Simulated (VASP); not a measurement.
VASP 6.6.1 run: LuSb

INCAR

```
LWAVE = .FALSE.
NELM = 59
AMIX = 1.5
IBRION = -1
SIGMA = 0.02
GGA = PE
ENCUT = 520
PREC = Accurate
LCHARG = .FALSE.
ISMEAR = -1
NBANDS = 14
BMIX = 0.0001
ISIF = 2
LREAL = .FALSE.
LASPH = .TRUE.
EDIFF = 1E-7
NSW = 0
IMIX = 1
```

KPOINTS

```
KPOINTS created by Atomic Simulation Environment
0
Gamma
6 6 6
0 0 0
```

POSCAR

```
Lu Sb
 1.0000000000000000
     0.0000000000000000    3.4020389097477972    3.4020389097477972
     3.4020389097477972    0.0000000000000000    3.4020389097477972
     3.4020389097477972    3.4020389097477972    0.0000000000000000
 Lu  Sb
   1   1
Cartesian
  0.0000000000000000  0.0000000000000000  0.0000000000000000
  1.7010194548738986  1.7010194548738986  1.7010194548738986
```

The recommended PBE PAW datasets give the neutral cell 14 valence electrons.

Command

```
mpirun -np 1 vasp_std
```

OSZICAR

```
N       E                     dE             d eps       ncg     rms          rms(c)
DAV:   1     0.416602463622E+02    0.41660E+02   -0.60257E+03   672   0.894E+02
DAV:   2    -0.790169385494E+01   -0.49562E+02   -0.46009E+02   768   0.337E+02
DAV:   3    -0.100830760063E+02   -0.21814E+01   -0.21682E+01   660   0.451E+01
DAV:   4    -0.101081299381E+02   -0.25054E-01   -0.25041E-01   680   0.403E+00
DAV:   5    -0.101089384095E+02   -0.80847E-03   -0.80844E-03   624   0.703E-01    0.176E+01
DAV:   6    -0.125342136133E+02   -0.24253E+01   -0.17375E+01   796   0.440E+01    0.104E+01
DAV:   7    -0.271132043661E+02   -0.14579E+02   -0.11068E+02   770   0.176E+02    0.154E+01
DAV:   8    -0.894624874020E+02   -0.62349E+02   -0.56424E+02   850   0.189E+02    0.467E+01
DAV:   9    -0.834635233941E+03   -0.74517E+03   -0.84921E+03   864   0.124E+03    0.987E+01
DAV:  10    -0.302532866630E+04   -0.21907E+04   -0.34838E+04   736   0.907E+02    0.274E+03
...
DAV:  51    -0.564056810945E+04   -0.28648E+03   -0.47153E+04   738   0.888E+02    0.440E+03
DAV:  52    -0.550118318869E+04    0.13938E+03   -0.44873E+04   832   0.877E+02    0.442E+03
DAV:  53    -0.567226339080E+04   -0.17108E+03   -0.46997E+04   700   0.859E+02    0.443E+03
DAV:  54    -0.544458064146E+04    0.22768E+03   -0.43934E+04   784   0.824E+02    0.444E+03
DAV:  55    -0.554022331963E+04   -0.95643E+02   -0.46188E+04   702   0.891E+02    0.444E+03
DAV:  56    -0.525356349246E+04    0.28666E+03   -0.41914E+04   808   0.792E+02    0.440E+03
DAV:  57    -0.550990857316E+04   -0.25635E+03   -0.46341E+04   720   0.888E+02    0.439E+03
DAV:  58    -0.528260141806E+04    0.22731E+03   -0.42413E+04   800   0.781E+02    0.440E+03
DAV:  59    -0.558802860433E+04   -0.30543E+03   -0.47093E+04   738   0.877E+02
   1 F= -.55880286E+04 E0= -.55880266E+04  d E =-.393086E-02
```

Standard output (part)

```
POSCAR found type information on POSCAR LuSb
 POSCAR found :  2 types and       2 ions
 LDA part: xc-table for (Slater+PW92), standard interpolation
 POSCAR, INCAR and KPOINTS ok, starting setup
 WAVECAR not read
 entering main loop
|     The electronic self-consistency was not achieved in the given           |
|     number of steps (NELM). The forces and other quantities evaluated       |
|     might not be reliable so examine the results carefully. If you find     |
|     spurious results, we suggest increasing NELM, if you were close to      |
|     convergence or switching to a different ALGO or adjusting the           |
|     density mixing parameters otherwise.                                    |
```

It didn't converge.

Question: What is wrong with this input?

Answer: Mixing far too strong. It didn't converge.

Run time: the VASP run behind this (2 atoms in its input) lasted 80 s of wall time on one MPI rank of Intel Xeon Platinum 8488C. The host was shared, so the time is rough.
